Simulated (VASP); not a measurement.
# YOs (R-3m) in VASP: relaxation of cell and atoms with PBE

Aim: the relaxation of cell and atoms of YOs with PBE.

Everything below comes from runs of VASP 6.6.1. Logs are shortened: lines on timing, memory, paths and dates and some standing lists are left out, and cuts for length are marked.

**1. The cell of the first run**

It takes space group R-3m (No. 166, trigonal). The conventional cell has a = 4.250 Å, b = 4.250 Å, c = 7.841 Å, α = 90.00°, β = 90.00°, γ = 120.00°. Within 3.7 Å of Y (site symmetry -3m) lie 6 Os at 2.78 Å and 6 Y at 3.58 Å. Os (site symmetry -3m) has 6 Y at 2.78 Å and 6 Os at 3.58 Å within 3.7 Å.

The cell was generated, and may not be a known phase.

**2. Relaxation of cell and atoms, PBE**

Contents of INCAR:

```
SYSTEM = YOs
ALGO = Normal
EDIFF = 1E-6
EDIFFG = -0.08
ENCUT = 600
GGA = PE
IBRION = 2
ISIF = 3
ISMEAR = 0
LASPH = .True.
LCHARG = .False.
LREAL = .False.
LWAVE = .False.
NELM = 100
NSW = 36
PREC = Accurate
SIGMA = 0.2
```

Contents of KPOINTS:

```
k-points
0
Gamma
  6 6 6
  0 0 0
```

Contents of POSCAR:

```
YOs
1.0
    2.1248228500      1.2267670400      2.6135606900
   -2.1248228500      1.2267670400      2.6135606900
    0.0000000000     -2.4535340900      2.6135606900
Y Os
1 1
Direct
    0.0000000000      0.0000000000      0.0000000000
    0.5000000000      0.5000000000      0.5000000000
```

Potentials or basis: VASP PAW PBE potentials, release 64 (Y_sv, Os).

On the command line:

```sh
$ cat potpaw_PBE.64/Y_sv/POTCAR potpaw_PBE.64/Os/POTCAR > POTCAR
$ mpirun -np 1 vasp_std > vasp.out
```

OUTCAR:

```text
SYSTEM = YOs
   EDIFF = 1E-6
   EDIFFG = -0.08
   ENCUT = 600
   GGA = PE
   IBRION = 2
   ISIF = 3
   ISMEAR = 0
   LASPH = .True.
   LREAL = .False.
   NELM = 100
   NSW = 36
   PREC = Accurate

 ion  position               nearest neighbor table
   1  0.000  0.000  0.000-   2 2.78   2 2.78   2 2.78   2 2.78   2 2.78   2 2.78
   2  0.500  0.500  0.500-   1 2.78   1 2.78   1 2.78   1 2.78   1 2.78   1 2.78

  LATTYP: Found a trigonal (rhomboedric) cell.
 ALAT       =     3.5847634503
 COS(alpha) =     0.2973250913

  Lattice vectors:

 A1 = (   2.1248228500,   1.2267670400,   2.6135606900)
 A2 = (  -2.1248228500,   1.2267670400,   2.6135606900)
 A3 = (   0.0000000000,  -2.4535340900,   2.6135606900)

Analysis of symmetry for initial positions (statically):
=====================================================================
 Subroutine PRICEL returns:
 Original cell was already a primitive cell.

 Routine SETGRP: Setting up the symmetry group for a
 trigonal (rhombohedral) supercell.

 Subroutine GETGRP returns: Found 12 space group operations
 (whereof 12 operations were pure point group operations)
 out of a pool of 12 trial point group operations.

The static configuration has the point symmetry D_3d.

Analysis of symmetry for dynamics (positions and initial velocities):
=====================================================================
 Subroutine PRICEL returns:
 Original cell was already a primitive cell.

 Routine SETGRP: Setting up the symmetry group for a
 trigonal (rhombohedral) supercell.

 Subroutine GETGRP returns: Found 12 space group operations
 (whereof 12 operations were pure point group operations)
 out of a pool of 12 trial point group operations.

The dynamic configuration has the point symmetry D_3d.

 Subroutine INISYM returns: Found 12 space group operations
 (whereof 12 operations are pure point group operations),
 and found     1 'primitive' translations

----------------------------------------------------------------------------------------

                                     Primitive cell

  volume of cell :      40.8760

  direct lattice vectors                    reciprocal lattice vectors
     2.124822850  1.226767040  2.613560690     0.235313735  0.135858448  0.127539925
    -2.124822850  1.226767040  2.613560690    -0.235313735  0.135858448  0.127539925
     0.000000000 -2.453534090  2.613560690     0.000000000 -0.271716896  0.127539924

  length of vectors
     3.584763450  3.584763450  3.584763453     0.300160797  0.300160797  0.300160797

  position of ions in fractional coordinates (direct lattice)
     0.000000000  0.000000000  0.000000000
     0.500000000  0.500000000  0.500000000

  ion indices of the primitive-cell ions
   primitive index   ion index
                 1           1
                 2           2

----------------------------------------------------------------------------------------

 KPOINTS: k-points

Automatic generation of k-mesh.
 Grid dimensions read from file:
 generate k-points for:    6    6    6

 Generating k-lattice:

  Cartesian coordinates                     Fractional coordinates (reciprocal lattice)
     0.039218956  0.022643075  0.021256654     0.166666667 -0.000000000 -0.000000000
    -0.039218956  0.022643075  0.021256654    -0.000000000  0.166666667 -0.000000000
     0.000000000 -0.045286149  0.021256654    -0.000000000 -0.000000000  0.166666667

  Length of vectors
     0.050026799  0.050026799  0.050026799

  Shift w.r.t. Gamma in fractional coordinates (k-lattice)
     0.000000000  0.000000000  0.000000000

 Subroutine IBZKPT returns following result:
 ===========================================

 Found     32 irreducible k-points:

 Following reciprocal coordinates:
            Coordinates               Weight
  0.000000  0.000000  0.000000      1.000000
  0.166667 -0.000000  0.000000      6.000000
  0.333333  0.000000  0.000000      6.000000
  0.500000  0.000000  0.000000      3.000000
  0.166667  0.166667  0.000000      6.000000
  0.333333  0.166667  0.000000     12.000000
[... 16 lines left out ...]
  0.500000  0.500000  0.166667      6.000000
 -0.333333  0.500000  0.166667     12.000000
 [... further k-points ...]
   k-points           NKPTS =     32   k-points in BZ     NKDIM =     32   number of bands    NBANDS=     13
   number of dos      NEDOS =    301   number of ions     NIONS =      2
   total plane-waves  NPLWV =  27000
   dimension x,y,z NGX =    30 NGY =   30 NGZ =   30
   dimension x,y,z NGXF=    60 NGYF=   60 NGZF=   60
   ions per type =               1   1
   NGX,Y,Z   is equivalent  to a cutoff of  13.91, 13.91, 13.91 a.u.
   NGXF,Y,Z  is equivalent  to a cutoff of  27.83, 27.83, 27.83 a.u.
 SYSTEM =  YOs
   PREC   = accura    normal or accurate (medium, high low for compatibility)
   ISTART =      0    job   : 0-new  1-cont  2-samecut
   ICHARG =      2    charge: 1-file 2-atom 10-const
   ISPIN  =      1    spin polarized calculation?
   LNONCOLLINEAR =      F non collinear calculations
   LSORBIT =      F    spin-orbit coupling
   LASPH  =      T    aspherical Exc in radial PAW
   ENCUT  =  600.0 eV  44.10 Ry    6.64 a.u.   7.16  7.16  7.16*2*pi/ulx,y,z
   NELM   =    100;   NELMIN=  2; NELMDL= -5     # of ELM steps
   EDIFF  = 0.1E-05   stopping-criterion for ELM
   LREAL  =      F    real-space projection
   EDIFFG = -.8E-01   stopping-criterion for IOM
   NSW    =     36    number of steps for IOM
   IBRION =      2    ionic relax: 0-MD 1-quasi-New 2-CG
   NFREE  =      1    steps in history (QN), initial steepest desc. (CG)
   ISIF   =      3    stress and relaxation
   ISYM   =      2    0-nonsym 1-usesym 2-fastsym
   POTIM  = 0.5000    time-step for ionic-motion
   TEBEG  =    0.0;   TEEND  =   0.0 temperature during run
   PSTRESS=    0.0 pullay stress
   NELECT =      19.0000    total number of electrons
   NUPDOWN=      -1.0000    fix difference up-down
   EMIN   =  10.00;   EMAX   =-10.00  energy-range for DOS
   EFERMI =   0.00;   METHOD = LEGACY
   ISMEAR =     0;   SIGMA  =   0.20  broadening in eV -4-tet -1-fermi 0-gaus
   EFERMI_NEDOS =   21; number of points for ismear=-14 and -15
   IALGO  =     38    algorithm
   IMIX   =      4    mixing-type and parameters
     AMIX     =   0.40;   BMIX     =  1.00
     AMIX_MAG =   1.60;   BMIX_MAG =  1.00
  volume/ion in A,a.u.               =      20.44       137.92
  Fermi-wavevector in a.u.,A,eV,Ry     =   1.268148  2.396452 21.880867  1.608198
  Thomas-Fermi vector in A             =   2.401258
   LORBIT       =      0    0 simple, 1 ext, 2 COOP (PROOUT), +10 PAW based schemes
   GGA     = PE    functional components
   LHFCALC =     F    Hartree Fock is set to
   AEXX    =    0.0000 exact exchange contribution
   IVDW    =     0    specifies the selected vdW correction
   LEPSILON=     F    determine dielectric tensor
   LRPA    =     F    only Hartree local field effects (RPA)
 conjugate gradient relaxation of ions
 non-spin polarized calculation
 Gauss-broadening in eV      SIGMA  =   0.20
  energy-cutoff  :      600.00
  volume of cell :       40.88
 maximum number of plane-waves:      1402
 NGX is ok and might be reduce to    30
   NGX = 15   NGY = 15   NGZ = 15

--------------------------------------- Ionic step        1  -------------------------------------------

 number of electron      19.0000000 magnetization

 Free energy of the ion-electron system (eV)
  ---------------------------------------------------
  ext. energy  EPLUGINS =         0.00000000
  ---------------------------------------------------
  free energy    TOTEN  =       -16.73187422 eV

  energy without entropy =      -16.71458101  energy(sigma->0) =      -16.72322761

------------------------ aborting loop because EDIFF is reached ----------------------------------------

  FORCE on cell =-STRESS in cart. coord.  units (eV):
  Direction    XX          YY          ZZ          XY          YZ          ZX
  --------------------------------------------------------------------------------------
  -------------------------------------------------------------------------------------
  Total        4.1000363      4.1000363     -2.1553258      0.0000000      0.0000000      0.0000000
  in kB      160.7050859    160.7050856    -84.4801828      0.0000000      0.0000001      0.0000000
  external PRESSURE =      78.9766629 kB  Pullay stress =       0.0000000 kB
[... 89 lines left out ...]
  FREE ENERGIE OF THE ION-ELECTRON SYSTEM (eV)
  ---------------------------------------------------
  free  energy   TOTEN  =       -17.1108997994 eV

  energy  without entropy=      -17.0764217571  energy(sigma->0) =      -17.09366078

[... ionic steps 4 to 8 ...]

--------------------------------------- Ionic step        9  -------------------------------------------

 number of electron      19.0000001 magnetization

------------------------ aborting loop because EDIFF is reached ----------------------------------------
[... 67 lines left out ...]
--------------------------------------- Ionic step       11  -------------------------------------------

 number of electron      19.0000000 magnetization

 Free energy of the ion-electron system (eV)
  ---------------------------------------------------
  ext. energy  EPLUGINS =         0.00000000
  ---------------------------------------------------
  free energy    TOTEN  =       -17.78698166 eV

  energy without entropy =      -17.75580060  energy(sigma->0) =      -17.77139113

 E-fermi :   4.9179     XC(G=0): -11.7568

 val. band max:        4.8390911924   @ k =   0.5000   0.1667   0.0000
 cond. band min:       4.9379131222   @ k =  -0.1667   0.1667   0.0000
 fundamental gap:      0.0988219299
 Fermi energy:         4.9178626465

 k-point     1 :       0.0000    0.0000    0.0000
  band No.  band energies     occupation
      1     -36.1467      2.00000
      2     -15.9983      2.00000
      3     -15.9983      2.00000
      4     -15.9958      2.00000
      5      -1.3270      2.00000
      6       1.6150      2.00000
      7       1.6150      2.00000
      8       4.6355      1.95416
      9       4.6355      1.95416
     10       4.6705      1.91974
     11       8.7295      0.00000
     12       8.7295      0.00000
     13      12.1322      0.00000
[... 354 lines left out ...]
  band No.  band energies     occupation
      1     -36.0594      2.00000
      2     -16.4722      2.00000
      3     -16.3274      2.00000
      4     -16.0550      2.00000
      5       1.6809      2.00000
      6       2.4050      2.00000
      7       3.4446      2.00000
      8       3.4873      2.00000
      9       4.4077      1.99969
     10       5.7992      0.00000
     11       6.3606      0.00000
     12       7.8748      0.00000
     13       9.2204      0.00000

 [... further k-points ...]

------------------------ aborting loop because EDIFF is reached ----------------------------------------

  FORCE on cell =-STRESS in cart. coord.  units (eV):
  Direction    XX          YY          ZZ          XY          YZ          ZX
  --------------------------------------------------------------------------------------
  -------------------------------------------------------------------------------------
  Total       -0.0179033     -0.0179033     -0.1239652      0.0000000      0.0000000      0.0000000
  in kB       -0.7199686     -0.7199686     -4.9851735      0.0000000      0.0000000      0.0000000
  external PRESSURE =      -2.1417036 kB  Pullay stress =       0.0000000 kB
[... 17 lines left out ...]
  FREE ENERGIE OF THE ION-ELECTRON SYSTEM (eV)
  ---------------------------------------------------
  free  energy   TOTEN  =       -17.7869816647 eV

  energy  without entropy=      -17.7558005985  energy(sigma->0) =      -17.77139113

 reached required accuracy - stopping structural energy minimisation
```

Wall time 99 s (1 thread of Intel Xeon 6975P-C (Granite Rapids), shared host); peak memory 0.22 GiB.

Results:

- Free energy: -17.7870 eV
- Relaxed volume: 19.92 Å³/atom
- Relaxed cell: a = 3.415 Å, b = 3.415 Å, c = 3.415 Å, α = 89.84°, β = 89.84°, γ = 89.84°
- Space group after relaxing (to 0.1 Å): Pm-3m (No. 221)
- Energy gained by relaxing: 527.6 meV/atom
- Ionic steps: 11
- Pressure after relaxing: -0.2 GPa
- Band gap on the k mesh: zero (an odd number of electrons rules out a gap without spin polarisation)

Stress tensor (GPa, compression positive):
```
-0.07  0.00  0.00
 0.00 -0.07  0.00
 0.00  0.00 -0.50
```

The path:
```tsv
step	energy change (eV)	largest force (eV/Å)	pressure (GPa)	volume (Å³)
1	0.0000	0.0000	7.90	40.88
2	-0.3760	0.0000	-11.08	46.79
3	-0.3790	0.0000	-9.21	45.99
4	-0.8386	0.0000	-8.23	43.41
5	-1.0013	0.0000	-5.70	41.81
6	-0.7657	0.0000	9.20	38.08
7	-1.0355	0.0000	-4.15	41.16
8	-1.0464	0.0000	-2.46	40.57
9	-1.0458	0.0000	-2.89	40.70
10	-1.0508	0.0000	1.76	39.27
11	-1.0551	0.0000	-0.21	39.84
```

Final structure:
```yaml
crystal:
  lattice:
    - [2.41166, 1.39237, 1.97745]
    - [-2.41166, 1.39237, 1.97745]
    - [0.00000, -2.78475, 1.97745]
  atoms:
    - { symbol: Y, position: [0.00000, 0.00000, 0.00000] }
    - { symbol: Os, position: [0.50000, 0.50000, 0.50000] }
```

Levels at points of the mesh, in eV from the Fermi level:
```tsv
k point	band 6	band 7	band 8	band 9	band 10	band 11	band 12	band 13
(0.00, 0.00, 0.00)	-3.30	-3.30	-0.28	-0.28	-0.25	3.81	3.81	7.21
(0.50, 0.00, 0.00)	-2.06	-1.89	-0.48	-0.47	0.27	1.16	1.65	3.07
(0.50, 0.50, 0.00)	-3.12	-1.65	-1.64	1.26	1.47	2.29	2.33	4.55
(0.50, 0.50, 0.50)	-1.37	-1.37	-0.40	-0.37	-0.37	1.34	1.34	3.79
```

Caveat: spin-orbit coupling is left out, which moves the levels of the heavy elements.

The gap in the log of VASP goes by the Fermi energy; the results here count the filled bands.